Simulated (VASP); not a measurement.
Given:

```yaml
crystal:
  lattice:
    - [4.47461, 0.00000, 0.00000]
    - [-2.23730, 3.87512, 0.00000]
    - [0.00000, 0.00000, 24.20053]
  atoms:
    - { symbol: Mo, position: [0.00000, 0.00000, 0.34136] }
    - { symbol: Mo, position: [0.66667, 0.33333, 0.37077] }
    - { symbol: Mo, position: [0.33333, 0.66667, 0.39979] }
    - { symbol: Mo, position: [0.00000, 0.00000, 0.44329] }
    - { symbol: Mo, position: [0.66667, 0.33333, 0.47879] }
    - { symbol: Mo, position: [0.33333, 0.66667, 0.52121] }
    - { symbol: Mo, position: [0.00000, 0.00000, 0.55671] }
    - { symbol: Mo, position: [0.66667, 0.33333, 0.60021] }
    - { symbol: Mo, position: [0.33333, 0.66667, 0.62923] }
    - { symbol: Mo, position: [0.00000, 0.00000, 0.65864] }
```

Level of theory: PBE GGA, VASP's PBE PAW potentials (set 64) (plane waves; VASP 6.6.1). Run with PREC = Normal, 400 eV cut-off, 7×7×1 Γ-centred mesh, first-order Methfessel-Paxton smearing of 0.10 eV, potentials Mo_sv.

Q: Estimate the energy per atom (σ→0), band gap (on the k-mesh) with the smallest direct gap where there is one.

A: 
```
Quantity                                                     Value
------------------------  ----------------------------------------
band gap (on the k-mesh)  none (metal, semimetal or under 0.01 eV)
energy per atom (σ→0)                              -10.285 eV/atom
```

Total energies compare only between runs with the same potentials, cut-off and functional.

The cell is a thin slab with vacuum, built from Mo (bcc): (111) face.
